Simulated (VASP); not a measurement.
Given:

```yaml
crystal:
  lattice:
    - [-2.42986, 2.42986, 6.01786]
    - [2.42986, -2.42986, 6.01786]
    - [2.42986, 2.42986, -6.01786]
  atoms:
    - { symbol: Sr, position: [0.00000, 0.00000, 0.00000] }
    - { symbol: In, position: [0.25000, 0.75000, 0.50000] }
    - { symbol: In, position: [0.75000, 0.25000, 0.50000] }
    - { symbol: In, position: [0.38549, 0.38549, 0.00000] }
    - { symbol: In, position: [0.61451, 0.61451, 0.00000] }
```

Level of theory: PBEsol GGA with spin-orbit coupling, VASP's PBE PAW potentials (set 64) (plane waves; VASP). Numerical set-up: 400 eV cut-off, 8×8×8 Γ-centred mesh, Gaussian smearing of 0.050 eV, potentials Sr_sv In_d.

The job: SrIn4 (space group I4/mmm), 5 atoms, PBEsol+SOC, static run, 400 eV, 8×8×8 Γ-centred mesh, then bands along a high-symmetry path (nine segments of 5 k-points each). Roughly how much core time does it all take on a busy server core?

About 40 core-minutes (one run on a shared machine, a rough figure). It had 59 irreducible k-points, 74 bands, up to 5226 plane waves and 14 electronic steps.

The structure comes from a computed database's SrIn4 entry (I4/mmm); how it stands against other phases isn't given here. It was relaxed first.
